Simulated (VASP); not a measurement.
# EuCd (P4mm) in VASP: single point with PBEsol

Aim: the single point of EuCd with PBEsol.

All numbers are computed with VASP 6.6.1; they aren't measurements. Logs are shortened: lines on timing, memory, paths and dates and some standing lists are left out, and cuts for length are marked.

**1. The cell of the first run**

It takes space group P4mm (No. 99, tetragonal). The conventional cell has a = 3.833 Å, b = 3.833 Å, c = 3.833 Å, α = 90.00°, β = 90.00°, γ = 90.00°. Within 4.2 Å of Eu (site symmetry 4mm) lie 8 Cd at 3.21 to 3.44 Å and 6 Eu at 3.83 Å. Cd (site symmetry 4mm) has 8 Eu at 3.21 to 3.44 Å and 6 Cd at 3.83 Å within 4.2 Å.

**2. Single point, PBEsol, collinear spin, ferromagnetic start (atom 1 (Eu) moved 0.2 Å along y)**

INCAR

```
ALGO = Fast
EDIFF = 1E-7
ENCUT = 520
GGA = PS
ISIF = 2
ISMEAR = 0
ISPIN = 2
LASPH = T
LCHARG = F
LMAXMIX = 6
LORBIT = 11
LREAL = F
LWAVE = F
MAGMOM = 7.51 0
NBANDS = 26
NELM = 150
PREC = Accurate
SIGMA = 0.05
```

KPOINTS

```
k-points
0
Gamma
  8 8 8
```

POSCAR

```
EuCd
1.0
    3.8332239365      0.0000000000      0.0000000000
    0.0000000000      3.8332239365      0.0000000000
    0.0000000000      0.0000000000      3.8332239365
Eu Cd
1 1
Direct
    0.0000000000      0.0521754020      0.0000000000
    0.5000000000      0.5000000000      0.5000000000
```

Potentials or basis: VASP PAW PBE potentials, release 64 (Eu, Cd).

Launch:

```sh
$ cat potpaw_PBE.64/Eu/POTCAR potpaw_PBE.64/Cd/POTCAR > POTCAR
$ mpirun -np 1 vasp_std > vasp.out
```

OUTCAR:

```text
EDIFF = 1E-7
   ENCUT = 520
   GGA = PS
   ISIF = 2
   ISMEAR = 0
   ISPIN = 2
   LASPH = T
   LORBIT = 11
   LREAL = F
   NELM = 150
   PREC = Accurate

 ion  position               nearest neighbor table
   1  0.000  0.052  0.000-   2 3.21   2 3.21   2 3.21   2 3.21   2 3.44   2 3.44   2 3.44   2 3.44

   2  0.500  0.500  0.500-   1 3.21   1 3.21   1 3.21   1 3.21   1 3.44   1 3.44   1 3.44   1 3.44

  LATTYP: Found a simple cubic cell.
 ALAT       =     3.8332239365

  Lattice vectors:

 A1 = (   3.8332239365,   0.0000000000,   0.0000000000)
 A2 = (   0.0000000000,   3.8332239365,   0.0000000000)
 A3 = (   0.0000000000,   0.0000000000,   3.8332239365)

Analysis of symmetry for initial positions (statically):
=====================================================================
 Subroutine PRICEL returns:
 Original cell was already a primitive cell.

 Routine SETGRP: Setting up the symmetry group for a
 simple cubic supercell.

 Subroutine GETGRP returns: Found  8 space group operations
 (whereof  8 operations were pure point group operations)
 out of a pool of 48 trial point group operations.

The static configuration has the point symmetry C_4v.

Analysis of symmetry for dynamics (positions and initial velocities):
=====================================================================
 Subroutine PRICEL returns:
 Original cell was already a primitive cell.

 Routine SETGRP: Setting up the symmetry group for a
 simple cubic supercell.

 Subroutine GETGRP returns: Found  8 space group operations
 (whereof  8 operations were pure point group operations)
 out of a pool of 48 trial point group operations.

The dynamic configuration has the point symmetry C_4v.

Analysis of structural, dynamic, and magnetic symmetry:
=====================================================================
 Subroutine PRICEL returns:
 Original cell was already a primitive cell.

 Routine SETGRP: Setting up the symmetry group for a
 simple cubic supercell.

 Subroutine GETGRP returns: Found  8 space group operations
 (whereof  8 operations were pure point group operations)
 out of a pool of 48 trial point group operations.

The overall configuration has the point symmetry C_4v.

 Subroutine INISYM returns: Found  8 space group operations
 (whereof  8 operations are pure point group operations),
 and found     1 'primitive' translations

----------------------------------------------------------------------------------------

                                     Primitive cell

  volume of cell :      56.3239

  direct lattice vectors                    reciprocal lattice vectors
     3.833223937  0.000000000  0.000000000     0.260877010  0.000000000  0.000000000
     0.000000000  3.833223937  0.000000000     0.000000000  0.260877010  0.000000000
     0.000000000  0.000000000  3.833223937     0.000000000  0.000000000  0.260877010

  length of vectors
     3.833223937  3.833223937  3.833223937     0.260877010  0.260877010  0.260877010

  position of ions in fractional coordinates (direct lattice)
     0.000000000  0.052175402  0.000000000
     0.500000000  0.500000000  0.500000000

  ion indices of the primitive-cell ions
   primitive index   ion index
                 1           1
                 2           2

----------------------------------------------------------------------------------------

 KPOINTS: k-points

Automatic generation of k-mesh.
 Grid dimensions read from file:
 generate k-points for:    8    8    8

 Generating k-lattice:

  Cartesian coordinates                     Fractional coordinates (reciprocal lattice)
     0.032609626  0.000000000  0.000000000     0.125000000  0.000000000  0.000000000
     0.000000000  0.032609626  0.000000000     0.000000000  0.125000000  0.000000000
     0.000000000  0.000000000  0.032609626     0.000000000  0.000000000  0.125000000

  Length of vectors
     0.032609626  0.032609626  0.032609626

  Shift w.r.t. Gamma in fractional coordinates (k-lattice)
     0.000000000  0.000000000  0.000000000

 Subroutine IBZKPT returns following result:
 ===========================================

 Found     75 irreducible k-points:

 Following reciprocal coordinates:
            Coordinates               Weight
  0.000000  0.000000  0.000000      1.000000
  0.125000  0.000000  0.000000      4.000000
  0.000000  0.125000  0.000000      2.000000
  0.250000  0.000000  0.000000      4.000000
  0.000000  0.250000  0.000000      2.000000
  0.375000  0.000000  0.000000      4.000000
[... 16 lines left out ...]
  0.375000  0.250000  0.000000      8.000000
  0.000000  0.375000  0.250000      8.000000
 [... further k-points ...]
   k-points           NKPTS =     75   k-points in BZ     NKDIM =     75   number of bands    NBANDS=     26
   number of dos      NEDOS =    301   number of ions     NIONS =      2
   total plane-waves  NPLWV =  27000
   dimension x,y,z NGX =    30 NGY =   30 NGZ =   30
   dimension x,y,z NGXF=    60 NGYF=   60 NGZF=   60
   ions per type =               1   1
   NGX,Y,Z   is equivalent  to a cutoff of  13.01, 13.01, 13.01 a.u.
   NGXF,Y,Z  is equivalent  to a cutoff of  26.02, 26.02, 26.02 a.u.
 SYSTEM =  unknown system
   PREC   = accura    normal or accurate (medium, high low for compatibility)
   ISTART =      0    job   : 0-new  1-cont  2-samecut
   ICHARG =      2    charge: 1-file 2-atom 10-const
   ISPIN  =      2    spin polarized calculation?
   LNONCOLLINEAR =      F non collinear calculations
   LSORBIT =      F    spin-orbit coupling
   LASPH  =      T    aspherical Exc in radial PAW
   ENCUT  =  520.0 eV  38.22 Ry    6.18 a.u.   7.13  7.13  7.13*2*pi/ulx,y,z
   NELM   =    150;   NELMIN=  2; NELMDL= -5     # of ELM steps
   EDIFF  = 0.1E-06   stopping-criterion for ELM
   LREAL  =      F    real-space projection
   EDIFFG = 0.1E-05   stopping-criterion for IOM
   NSW    =      0    number of steps for IOM
   IBRION =     -1    ionic relax: 0-MD 1-quasi-New 2-CG
   NFREE  =      0    steps in history (QN), initial steepest desc. (CG)
   ISIF   =      2    stress and relaxation
   ISYM   =      2    0-nonsym 1-usesym 2-fastsym
   POTIM  = 0.5000    time-step for ionic-motion
   TEBEG  =    0.0;   TEEND  =   0.0 temperature during run
   PSTRESS=    0.0 pullay stress
   NELECT =      29.0000    total number of electrons
   NUPDOWN=      -1.0000    fix difference up-down
   EMIN   =  10.00;   EMAX   =-10.00  energy-range for DOS
   EFERMI =   0.00;   METHOD = LEGACY
   ISMEAR =     0;   SIGMA  =   0.05  broadening in eV -4-tet -1-fermi 0-gaus
   EFERMI_NEDOS =   21; number of points for ismear=-14 and -15
   IALGO  =     68    algorithm
   IMIX   =      4    mixing-type and parameters
     AMIX     =   0.40;   BMIX     =  1.00
     AMIX_MAG =   1.60;   BMIX_MAG =  1.00
  volume/ion in A,a.u.               =      28.16       190.05
  Fermi-wavevector in a.u.,A,eV,Ry     =   1.312129  2.479565 23.424924  1.721683
  Thomas-Fermi vector in A             =   2.442543
   LORBIT       =     11    0 simple, 1 ext, 2 COOP (PROOUT), +10 PAW based schemes
   GGA     = PS    functional components
   LHFCALC =     F    Hartree Fock is set to
   AEXX    =    0.0000 exact exchange contribution
   IVDW    =     0    specifies the selected vdW correction
   LEPSILON=     F    determine dielectric tensor
   LRPA    =     F    only Hartree local field effects (RPA)
 spin polarized calculation
 RMM-DIIS sequential band-by-band and
 Gauss-broadening in eV      SIGMA  =   0.05
  energy-cutoff  :      520.00
  volume of cell :       56.32
 maximum number of plane-waves:      1568
 NGX is ok and might be reduce to    30
   NGX = 15   NGY = 15   NGZ = 15

 number of electron      28.9999995 magnetization       7.1300694

 Free energy of the ion-electron system (eV)
  ---------------------------------------------------
  ext. energy  EPLUGINS =         0.00000000
  ---------------------------------------------------
  free energy    TOTEN  =       -13.58286997 eV

  energy without entropy =      -13.58077255  energy(sigma->0) =      -13.58182126

 E-fermi :   2.6336     XC(G=0): -10.3191

 val. band max:        2.6333403470   @ k =   0.2500   0.2500   0.1250
 cond. band min:       2.6464282295   @ k =   0.5000   0.2500   0.2500
 fundamental gap:      0.0130878825
 Fermi energy:         2.6335673598

 spin component 1

 k-point     1 :       0.0000    0.0000    0.0000
  band No.  band energies     occupation
      1     -38.8054      1.00000
      2     -17.4614      1.00000
      3     -17.4614      1.00000
      4     -17.4590      1.00000
      5      -6.1844      1.00000
      6      -6.1676      1.00000
[... 18 lines left out ...]
     25       7.3790      0.00000
     26      10.5607      0.00000
[... 644 lines left out ...]
      4     -17.4258      1.00000
      5      -6.0849      1.00000
      6      -6.0686      1.00000
[... 18 lines left out ...]
     25      10.8310      0.00000
     26      11.3917      0.00000

 [... further k-points ...]

 spin component 2

 k-point     1 :       0.0000    0.0000    0.0000
  band No.  band energies     occupation
      1     -35.7489      1.00000
      2     -15.1981      1.00000
      3     -15.1981      1.00000
      4     -15.1950      1.00000
      5      -6.1578      1.00000
      6      -6.1421      1.00000
[... 18 lines left out ...]
     25       8.5084      0.00000
     26      11.2028      0.00000
[... 644 lines left out ...]
      4     -15.1525      1.00000
      5      -6.0617      1.00000
      6      -6.0409      1.00000
[... 18 lines left out ...]
     25      11.6348      0.00000
     26      12.2161      0.00000

 [... further k-points ...]

------------------------ aborting loop because EDIFF is reached ----------------------------------------

  FORCE on cell =-STRESS in cart. coord.  units (eV):
  Direction    XX          YY          ZZ          XY          YZ          ZX
  --------------------------------------------------------------------------------------
  -------------------------------------------------------------------------------------
  Total        0.1465383      0.0012911      0.1465383     -0.0000000     -0.0000000      0.0000000
  in kB        4.1683980      0.0367277      4.1683980     -0.0000000     -0.0000000      0.0000000
  external PRESSURE =       2.7911746 kB  Pullay stress =       0.0000000 kB

 VOLUME and BASIS-vectors are now :
 -----------------------------------------------------------------------------
  energy-cutoff  :      520.00
  volume of cell :       56.32
      direct lattice vectors                 reciprocal lattice vectors
     3.833223937  0.000000000  0.000000000     0.260877010  0.000000000  0.000000000
     0.000000000  3.833223937  0.000000000     0.000000000  0.260877010  0.000000000
     0.000000000  0.000000000  3.833223937     0.000000000  0.000000000  0.260877010

 POSITION                                       TOTAL-FORCE (eV/Angst)
 -----------------------------------------------------------------------------------
      0.00000      0.20000      0.00000         0.000000     -0.527214     -0.000000
      1.91661      1.91661      1.91661        -0.000000      0.527214      0.000000
 -----------------------------------------------------------------------------------
    total drift:                                0.000000     -0.000747      0.000000

  FREE ENERGIE OF THE ION-ELECTRON SYSTEM (eV)
  ---------------------------------------------------
  free  energy   TOTEN  =       -13.5828699700 eV

  energy  without entropy=      -13.5807725491  energy(sigma->0) =      -13.58182126

 total charge

# of ion       s       p       d       f       tot
--------------------------------------------------
    1        2.062   5.699   0.351   6.607  14.719
    2        0.631   0.301   9.440   0.000  10.372
--------------------------------------------------
tot          2.693   6.000   9.791   6.607  25.091

 magnetization (x)

# of ion       s       p       d       f       tot
--------------------------------------------------
    1       -0.002  -0.089   0.099   6.593   6.601
    2       -0.011   0.030   0.005   0.000   0.024
--------------------------------------------------
tot         -0.013  -0.058   0.103   6.593   6.625
```

Run time: 5.4 min. Hardware: 1 thread of AMD EPYC 9R45 (Zen 5), shared host; peak memory 0.31 GiB.

What came out:

| Item | Value |
| --- | --- |
| Free energy | -13.5829 eV |
| Pressure | 0.3 GPa |
| Largest force | 0.527 eV/Å |
| Net moment | 7.13 μB per cell |
| Site moments | Eu +6.60; Cd +0.02 μB |
| Valence electrons inside the program's atomic spheres | Eu 14.72; Cd 10.37 |

Forces on the atoms (eV/Å):
```
Eu   0.000 -0.527  0.000
Cd   0.000  0.527  0.000
```

Stress tensor (GPa, compression positive):
```
0.42 0.00 0.00
0.00 0.00 0.00
0.00 0.00 0.42
```

Levels at points of the mesh, in eV from the Fermi level:
Spin up:
```
           k point  band 16  band 17  band 18  band 19  band 20  band 21
(0.00, 0.00, 0.00)    -0.35    -0.31     0.21     0.29     4.29     4.29
(0.50, 0.00, 0.00)    -0.31    -0.25    -0.25     0.56     1.62     1.65
(0.00, 0.50, 0.00)    -0.31    -0.25    -0.25     0.55     1.59     1.62
(0.50, 0.50, 0.00)    -0.25    -0.25     0.07     0.25     0.57     2.99
(0.50, 0.00, 0.50)    -0.26    -0.25     0.24     0.24     0.34     3.03
(0.50, 0.50, 0.50)    -0.37    -0.27    -0.27    -0.27     0.59     5.09
```
Spin down:
```tsv
k point	band 7	band 8	band 9	band 10	band 11	band 12	band 13	band 14	band 15	band 16
(0.00, 0.00, 0.00)	-8.58	-8.56	-8.56	-6.21	1.00	1.10	3.63	3.63	3.73	4.21
(0.50, 0.00, 0.00)	-8.59	-8.55	-8.53	-3.42	-2.64	1.46	2.14	2.22	3.95	4.13
(0.00, 0.50, 0.00)	-8.59	-8.56	-8.53	-3.48	-2.60	1.45	2.17	2.17	3.96	4.13
(0.50, 0.50, 0.00)	-8.66	-8.66	-8.38	-3.35	0.26	0.32	1.24	3.79	4.00	4.11
(0.50, 0.00, 0.50)	-8.65	-8.65	-8.39	-3.41	0.34	0.34	1.15	3.95	3.95	4.01
(0.50, 0.50, 0.50)	-8.63	-8.38	-8.38	-1.35	-1.16	-1.16	-0.42	4.15	4.15	4.15
```

Caveat: the cell differs from its parent crystal (atom 1 (Eu) moved 0.2 Å along y); the PAW data sets were made with another functional, which shifts forces and pressure a little; spin-orbit coupling is left out, which moves the levels of the heavy elements; semilocal functionals describe open f shells poorly, which spoils levels, moments and volumes. The state reached can hang on the start; a lower one may exist.
